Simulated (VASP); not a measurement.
A convergence study with VASP on Sn (diamond): a few settings are varied, all else stays as given below, so the limit is that of these other settings.

```
CELL_PARAMETERS angstrom
      0.00000     3.24450     3.24450
      3.24450     0.00000     3.24450
      3.24450     3.24450     0.00000
ATOMIC_POSITIONS crystal
  Sn 0.00000 0.00000 0.00000
  Sn 0.25000 0.25000 0.25000
```

Calculation: PBE GGA, VASP's PBE PAW potentials (set 64) (plane waves; VASP). The last row used: 550 eV cut-off, 14×14×14 Γ-centred mesh, second-order Methfessel-Paxton smearing of 0.40 eV, potentials Sn_d.

```json
[
 {"setting": "ISMEAR = -1, SIGMA = 0.01, 4×4×4 mesh", "E (eV/atom)": "-3.7227", "pressure (GPa)": "3.92", "irreducible k-points": "8"},
 {"setting": "ISMEAR = -1, SIGMA = 0.1, 4×4×4 mesh", "E (eV/atom)": "-3.7244", "pressure (GPa)": "3.85", "irreducible k-points": "8"},
 {"setting": "ISMEAR = 0, SIGMA = 0.01, 4×4×4 mesh", "E (eV/atom)": "-3.7226", "pressure (GPa)": "3.92", "irreducible k-points": "8"},
 {"setting": "ISMEAR = 0, SIGMA = 0.2, 4×4×4 mesh", "E (eV/atom)": "-3.7242", "pressure (GPa)": "3.85", "irreducible k-points": "8"},
 {"setting": "ISMEAR = 1, SIGMA = 0.05, 4×4×4 mesh", "E (eV/atom)": "-3.7228", "pressure (GPa)": "3.93", "irreducible k-points": "8"},
 {"setting": "ISMEAR = 1, SIGMA = 0.2, 4×4×4 mesh", "E (eV/atom)": "-3.7236", "pressure (GPa)": "3.87", "irreducible k-points": "8"},
 {"setting": "ISMEAR = 2, SIGMA = 0.05, 4×4×4 mesh", "E (eV/atom)": "-3.7227", "pressure (GPa)": "3.92", "irreducible k-points": "8"},
 {"setting": "ISMEAR = 2, SIGMA = 0.2, 4×4×4 mesh", "E (eV/atom)": "-3.7233", "pressure (GPa)": "3.89", "irreducible k-points": "8"},
 {"setting": "ISMEAR = -1, SIGMA = 0.01, 8×8×8 mesh", "E (eV/atom)": "-3.8169", "pressure (GPa)": "3.20", "irreducible k-points": "29"},
 {"setting": "ISMEAR = -1, SIGMA = 0.2, 8×8×8 mesh", "E (eV/atom)": "-3.8156", "pressure (GPa)": "3.35", "irreducible k-points": "29"},
 {"setting": "ISMEAR = 0, SIGMA = 0.01, 8×8×8 mesh", "E (eV/atom)": "-3.8168", "pressure (GPa)": "3.20", "irreducible k-points": "29"},
 {"setting": "ISMEAR = 0, SIGMA = 0.4, 8×8×8 mesh", "E (eV/atom)": "-3.8169", "pressure (GPa)": "3.31", "irreducible k-points": "29"},
 {"setting": "ISMEAR = 1, SIGMA = 0.05, 8×8×8 mesh", "E (eV/atom)": "-3.8169", "pressure (GPa)": "3.20", "irreducible k-points": "29"},
 {"setting": "ISMEAR = 1, SIGMA = 0.4, 8×8×8 mesh", "E (eV/atom)": "-3.8169", "pressure (GPa)": "3.24", "irreducible k-points": "29"},
 {"setting": "ISMEAR = 2, SIGMA = 0.05, 8×8×8 mesh", "E (eV/atom)": "-3.8169", "pressure (GPa)": "3.20", "irreducible k-points": "29"},
 {"setting": "ISMEAR = 2, SIGMA = 0.4, 8×8×8 mesh", "E (eV/atom)": "-3.8165", "pressure (GPa)": "3.23", "irreducible k-points": "29"},
 {"setting": "ISMEAR = -1, SIGMA = 0.05, 14×14×14 mesh", "E (eV/atom)": "-3.8213", "pressure (GPa)": "3.20", "irreducible k-points": "104"},
 {"setting": "ISMEAR = -1, SIGMA = 0.2, 14×14×14 mesh", "E (eV/atom)": "-3.8189", "pressure (GPa)": "3.31", "irreducible k-points": "104"},
 {"setting": "ISMEAR = 0, SIGMA = 0.1, 14×14×14 mesh", "E (eV/atom)": "-3.8213", "pressure (GPa)": "3.20", "irreducible k-points": "104"},
 {"setting": "ISMEAR = 0, SIGMA = 0.4, 14×14×14 mesh", "E (eV/atom)": "-3.8208", "pressure (GPa)": "3.26", "irreducible k-points": "104"},
 {"setting": "ISMEAR = 1, SIGMA = 0.1, 14×14×14 mesh", "E (eV/atom)": "-3.8213", "pressure (GPa)": "3.20", "irreducible k-points": "104"},
 {"setting": "ISMEAR = 1, SIGMA = 0.4, 14×14×14 mesh", "E (eV/atom)": "-3.8218", "pressure (GPa)": "3.19", "irreducible k-points": "104"},
 {"setting": "ISMEAR = 2, SIGMA = 0.1, 14×14×14 mesh", "E (eV/atom)": "-3.8213", "pressure (GPa)": "3.20", "irreducible k-points": "104"},
 {"setting": "ISMEAR = 2, SIGMA = 0.4, 14×14×14 mesh", "E (eV/atom)": "-3.8216", "pressure (GPa)": "3.19", "irreducible k-points": "104"}
]
```

Left out are rungs that failed or repeat a setting and relaxations that didn't move; long series are thinned to 24 rows.

The compound is Sn in the diamond structure, grey tin, stable below 13 °C. The cell was not relaxed at this level.
